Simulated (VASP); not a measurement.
# ZrPOs (Pnma) in VASP: single point with r2SCAN

Aim: the single point of ZrPOs with r2SCAN.

All numbers are computed with VASP 6.6.1; they aren't measurements. Logs are shortened: lines on timing, memory, paths and dates and some standing lists are left out, and cuts for length are marked.

**1. The cell of the first run**

The structure is orthorhombic, space group Pnma (No. 62). The conventional cell has a = 6.458 Å, b = 3.911 Å, c = 7.304 Å, α = 90.00°, β = 90.00°, γ = 90.00°. Within 3.2 Å of P (site symmetry m) lie 4 Os at 2.41 to 2.46 Å and 5 Zr at 2.76 to 2.77 Å. Within 3.2 Å of Os (site symmetry m) lie 4 P at 2.41 to 2.46 Å and 2 Os at 2.91 Å and 6 Zr at 2.92 to 3.01 Å. Within 3.6 Å of Zr (site symmetry m) lie 6 P at 2.76 to 3.60 Å and 6 Os at 2.92 to 3.01 Å and 4 Zr at 3.27 to 3.39 Å.

**2. Single point, r2SCAN**

File POSCAR:

```
ZrPOs
1.0
    6.4575149805      0.0000000000      0.0000000000
    0.0000000000      3.9112291641      0.0000000000
    0.0000000000      0.0000000000      7.3038486566
P Os Zr
4 4 4
Direct
    0.2779058085      0.2500000000      0.6222472391
    0.2220941915      0.7500000000      0.1222472391
    0.7779058085      0.2500000000      0.8777527609
    0.7220941915      0.7500000000      0.3777527609
    0.1519078458      0.2500000000      0.9389929595
    0.3480921542      0.7500000000      0.4389929595
    0.6519078458      0.2500000000      0.5610070405
    0.8480921542      0.7500000000      0.0610070405
    0.0198584758      0.2500000000      0.3212929777
    0.4801415242      0.7500000000      0.8212929777
    0.5198584758      0.2500000000      0.1787070223
    0.9801415242      0.7500000000      0.6787070223
```

File INCAR.step1:

```
SYSTEM = ZrPOs
ALGO = Normal ; EDIFF = 1E-4
ENCUT = 520 ; GGA = PE
ISMEAR = -1 ; LASPH = .TRUE.
LCHARG = .FALSE. ; LREAL = .FALSE.
LWAVE = .TRUE. ; NBANDS = 62
NELM = 100 ; PREC = Accurate
SIGMA = 0.1
```

File INCAR.step2:

```
SYSTEM = ZrPOs
ALGO = Normal ; EDIFF = 1E-7
ENCUT = 520 ; ISIF = 2
ISMEAR = -1 ; ISTART = 1
LASPH = .TRUE. ; LCHARG = .FALSE.
LMIXTAU = .TRUE. ; LREAL = .FALSE.
LWAVE = .FALSE. ; METAGGA = R2SCAN
NBANDS = 62 ; NELM = 100
PREC = Accurate ; SIGMA = 0.1
```

File KPOINTS:

```
k-points
0
G
  4 7 3
  0 0 0
```

Potentials or basis: VASP PAW PBE potentials, release 64 (P, Os, Zr_sv).

Launch:

```sh
cat potpaw_PBE.64/P/POTCAR potpaw_PBE.64/Os/POTCAR potpaw_PBE.64/Zr_sv/POTCAR > POTCAR
cp INCAR.step1 INCAR
mpirun -np 1 vasp_std > vasp.out
cp INCAR.step2 INCAR
mpirun -np 1 vasp_std > vasp.out
```

OUTCAR:

```text
SYSTEM = ZrPOs
   EDIFF = 1E-7
   ENCUT = 520
   ISIF = 2
   ISMEAR = -1
   ISTART = 1
   LASPH = .TRUE.
   LREAL = .FALSE.
   METAGGA = R2SCAN
   NELM = 100
   PREC = Accurate

 ion  position               nearest neighbor table
   1  0.278  0.250  0.622-   6 2.41   6 2.41   5 2.45   7 2.46   9 2.76  10 2.76  10 2.76  12 2.77
                            12 2.77
   2  0.222  0.750  0.122-   5 2.41   5 2.41   6 2.45   8 2.46  10 2.76   9 2.76   9 2.76  11 2.77
                            11 2.77
   3  0.778  0.250  0.878-   8 2.41   8 2.41   7 2.45   5 2.46  11 2.76  12 2.76  12 2.76  10 2.77
                            10 2.77
   4  0.722  0.750  0.378-   7 2.41   7 2.41   8 2.45   6 2.46  12 2.76  11 2.76  11 2.76   9 2.77
                             9 2.77
   5  0.152  0.250  0.939-   2 2.41   2 2.41   1 2.45   3 2.46   8 2.91   8 2.91   9 2.92  12 2.94
                            12 2.94  11 2.95  10 3.01  10 3.01
   6  0.348  0.750  0.439-   1 2.41   1 2.41   2 2.45   4 2.46   7 2.91   7 2.91  10 2.92  11 2.94
                            11 2.94  12 2.95   9 3.01   9 3.01
   7  0.652  0.250  0.561-   4 2.41   4 2.41   3 2.45   1 2.46   6 2.91   6 2.91  11 2.92  10 2.94
                            10 2.94   9 2.95  12 3.01  12 3.01
   8  0.848  0.750  0.061-   3 2.41   3 2.41   4 2.45   2 2.46   5 2.91   5 2.91  12 2.92   9 2.94
                             9 2.94  10 2.95  11 3.01  11 3.01
   9  0.020  0.250  0.321-   1 2.76   2 2.76   2 2.76   4 2.77   4 2.77   5 2.92   8 2.94   8 2.94
                             7 2.95   6 3.01   6 3.01  12 3.27  12 3.27  11 3.39  11 3.39
  10  0.480  0.750  0.821-   2 2.76   1 2.76   1 2.76   3 2.77   3 2.77   6 2.92   7 2.94   7 2.94
                             8 2.95   5 3.01   5 3.01  11 3.27  11 3.27  12 3.39  12 3.39
  11  0.520  0.250  0.179-   3 2.76   4 2.76   4 2.76   2 2.77   2 2.77   7 2.92   6 2.94   6 2.94
                             5 2.95   8 3.01   8 3.01  10 3.27  10 3.27   9 3.39   9 3.39
  12  0.980  0.750  0.679-   4 2.76   3 2.76   3 2.76   1 2.77   1 2.77   8 2.92   5 2.94   5 2.94
                             6 2.95   7 3.01   7 3.01   9 3.27   9 3.27  10 3.39  10 3.39

  LATTYP: Found a simple orthorhombic cell.
 ALAT       =     3.9112291641
 B/A-ratio  =     1.6510193368
 C/A-ratio  =     1.8674049385

  Lattice vectors:

 A1 = (   0.0000000000,  -3.9112291641,   0.0000000000)
 A2 = (   6.4575149805,   0.0000000000,   0.0000000000)
 A3 = (   0.0000000000,   0.0000000000,   7.3038486566)

Analysis of symmetry for initial positions (statically):
=====================================================================
 Subroutine PRICEL returns:
 Original cell was already a primitive cell.

 Routine SETGRP: Setting up the symmetry group for a
 simple orthorhombic supercell.

 Subroutine GETGRP returns: Found  8 space group operations
[... 154 lines left out ...]
   EFERMI_NEDOS =   21; number of points for ismear=-14 and -15
   IALGO  =     38    algorithm
   IMIX   =      4    mixing-type and parameters
     AMIX     =   0.40;   BMIX     =  1.00
     AMIX_MAG =   1.60;   BMIX_MAG =  1.00
  volume/ion in A,a.u.               =      15.37       103.74
  Fermi-wavevector in a.u.,A,eV,Ry     =   1.334847  2.522494 24.243070  1.781815
  Thomas-Fermi vector in A             =   2.463596
   LORBIT       =      0    0 simple, 1 ext, 2 COOP (PROOUT), +10 PAW based schemes
   METAGGA = R2SCAN    functional components
   LHFCALC =     F    Hartree Fock is set to
   AEXX    =    0.0000 exact exchange contribution
   IVDW    =     0    specifies the selected vdW correction
   LEPSILON=     F    determine dielectric tensor
   LRPA    =     F    only Hartree local field effects (RPA)
 non-spin polarized calculation
  energy-cutoff  :      520.00
  volume of cell :      184.47
 maximum number of plane-waves:      5008
   NGX = 25   NGY = 15   NGZ = 27

 number of electron     100.0000012 magnetization

 Free energy of the ion-electron system (eV)
  ---------------------------------------------------
  ext. energy  EPLUGINS =         0.00000000
  ---------------------------------------------------
  free energy    TOTEN  =      -351.49015953 eV

  energy without entropy =     -351.30342821  energy(sigma->0) =     -351.39679387

 E-fermi :  10.8019     XC(G=0): -13.5557

 val. band max:       10.7943852000   @ k =   0.0000   0.0000   0.3333
 cond. band min:      10.8020877920   @ k =   0.2500   0.4286   0.3333
 fundamental gap:      0.0077025920
 Fermi energy:        10.8018909889

 k-point     1 :       0.0000    0.0000    0.0000
  band No.  band energies     occupation
      1     -39.8844      2.00000
      2     -39.8564      2.00000
      3     -39.8424      2.00000
      4     -39.8168      2.00000
      5     -17.5096      2.00000
      6     -17.4544      2.00000
[... 1549 lines left out ...]
     61      14.3928      0.00000
     62      14.3930      0.00000

------------------------ aborting loop because EDIFF is reached ----------------------------------------

  FORCE on cell =-STRESS in cart. coord.  units (eV):
  Direction    XX          YY          ZZ          XY          YZ          ZX
  --------------------------------------------------------------------------------------
  -------------------------------------------------------------------------------------
  Total        0.3598253      0.6052864      0.2791008      0.0000000      0.0000000      0.0000000
  in kB        3.1251573      5.2570374      2.4240483      0.0000000      0.0000000      0.0000000
  external PRESSURE =       3.6020810 kB  Pullay stress =       0.0000000 kB

 VOLUME and BASIS-vectors are now :
 -----------------------------------------------------------------------------
  energy-cutoff  :      520.00
  volume of cell :      184.47
      direct lattice vectors                 reciprocal lattice vectors
     6.457514981  0.000000000  0.000000000     0.154858332  0.000000000  0.000000000
     0.000000000  3.911229164  0.000000000     0.000000000  0.255674101  0.000000000
     0.000000000  0.000000000  7.303848657     0.000000000  0.000000000  0.136914118

 POSITION                                       TOTAL-FORCE (eV/Angst)
 -----------------------------------------------------------------------------------
      1.79458      0.97781      4.54480        -0.039042      0.000000      0.019541
      1.43418      2.93342      0.89288         0.039042     -0.000000      0.019541
      5.02334      0.97781      6.41097        -0.039042     -0.000000     -0.019541
      4.66293      2.93342      2.75905         0.039042     -0.000000     -0.019541
      0.98095      0.97781      6.85826         0.049979     -0.000000     -0.030356
      2.24781      2.93342      3.20634        -0.049979     -0.000000     -0.030356
      4.20970      0.97781      4.09751         0.049979     -0.000000      0.030356
      5.47657      2.93342      0.44559        -0.049979     -0.000000      0.030356
      0.12824      0.97781      2.34668        -0.004949      0.000000      0.006912
      3.10052      2.93342      5.99860         0.004949      0.000000      0.006912
      3.35699      0.97781      1.30525        -0.004949     -0.000000     -0.006912
      6.32928      2.93342      4.95717         0.004949     -0.000000     -0.006912
 -----------------------------------------------------------------------------------
    total drift:                               -0.000000      0.000000     -0.000000

  FREE ENERGIE OF THE ION-ELECTRON SYSTEM (eV)
  ---------------------------------------------------
  free  energy   TOTEN  =      -351.4901595256 eV

  energy  without entropy=     -351.3034282061  energy(sigma->0) =     -351.39679387
```

OUTCAR.step1:

```text
SYSTEM = ZrPOs
   EDIFF = 1E-4
   ENCUT = 520
   GGA = PE
   ISMEAR = -1
   LASPH = .TRUE.
[... 1832 lines left out ...]
      3.10052      2.93342      5.99860        -0.007892     -0.000000      0.087278
      3.35699      0.97781      1.30525         0.007892     -0.000000     -0.087278
      6.32928      2.93342      4.95717        -0.007892      0.000000     -0.087278
 -----------------------------------------------------------------------------------
    total drift:                               -0.000000      0.000000     -0.000000

  FREE ENERGIE OF THE ION-ELECTRON SYSTEM (eV)
  ---------------------------------------------------
  free  energy   TOTEN  =      -112.1546638282 eV

  energy  without entropy=     -111.9543180858  energy(sigma->0) =     -112.05449096
```

OSZICAR.step1:

```text
N       E                     dE             d eps       ncg     rms          rms(c)
DAV:   1     0.904792696379E+03    0.90479E+03   -0.49670E+04  2976   0.158E+03
DAV:   2    -0.957744702576E+01   -0.91437E+03   -0.88457E+03  3036   0.498E+02
DAV:   3    -0.109040954966E+03   -0.99464E+02   -0.96136E+02  4528   0.125E+02
DAV:   4    -0.116944017756E+03   -0.79031E+01   -0.78343E+01  4760   0.308E+01
DAV:   5    -0.117323924622E+03   -0.37991E+00   -0.37923E+00  4304   0.614E+00    0.475E+01
DAV:   6    -0.112840275948E+03    0.44836E+01   -0.13123E+01  4140   0.139E+01    0.199E+01
DAV:   7    -0.112391773470E+03    0.44850E+00   -0.48662E+00  4688   0.787E+00    0.767E+00
DAV:   8    -0.112171929556E+03    0.21984E+00   -0.11513E+00  4188   0.441E+00    0.275E+00
DAV:   9    -0.112154265028E+03    0.17665E-01   -0.14954E-01  3968   0.152E+00    0.960E-01
DAV:  10    -0.112155213346E+03   -0.94832E-03   -0.10077E-02  3992   0.470E-01    0.616E-01
DAV:  11    -0.112154673166E+03    0.54018E-03   -0.43944E-03  4416   0.310E-01    0.108E-01
DAV:  12    -0.112154663828E+03    0.93378E-05   -0.84450E-04  3336   0.110E-01
   1 F= -.11215466E+03 E0= -.11205449E+03  d E =-.200346E+00
```

Wall time 13 min (1 thread of Intel Xeon Platinum 8488C (Sapphire Rapids), shared host); peak memory 0.44 GiB.

Results:

* Free energy: -351.4902 eV
* Pressure: 0.4 GPa
* Largest force: 0.058 eV/Å
* Band gap on the k mesh: zero (bands 50 and 51 overlap by 0.53 eV)

Forces on the atoms (eV/Å):
```
P   -0.039  0.000  0.020
P    0.039  0.000  0.020
P   -0.039  0.000 -0.020
P    0.039  0.000 -0.020
Os   0.050  0.000 -0.030
Os  -0.050  0.000 -0.030
Os   0.050  0.000  0.030
Os  -0.050  0.000  0.030
Zr  -0.005  0.000  0.007
Zr   0.005  0.000  0.007
Zr  -0.005  0.000 -0.007
Zr   0.005  0.000 -0.007
```

Stress tensor (GPa, compression positive):
```
0.31 0.00 0.00
0.00 0.53 0.00
0.00 0.00 0.24
```

Levels at points of the mesh, in eV from the Fermi level:
```csv
k point,band 47,band 48,band 49,band 50,band 51,band 52,band 53,band 54
"(0.00, 0.00, 0.00)",-1.18,-0.67,-0.31,0.03,0.04,1.11,1.30,1.33
"(0.50, 0.00, 0.00)",-0.89,-0.89,-0.47,-0.47,0.54,0.54,1.04,1.04
```

Caveat: the PAW data sets were made with another functional, which shifts forces and pressure a little; spin-orbit coupling is left out, which moves the levels of the heavy elements.
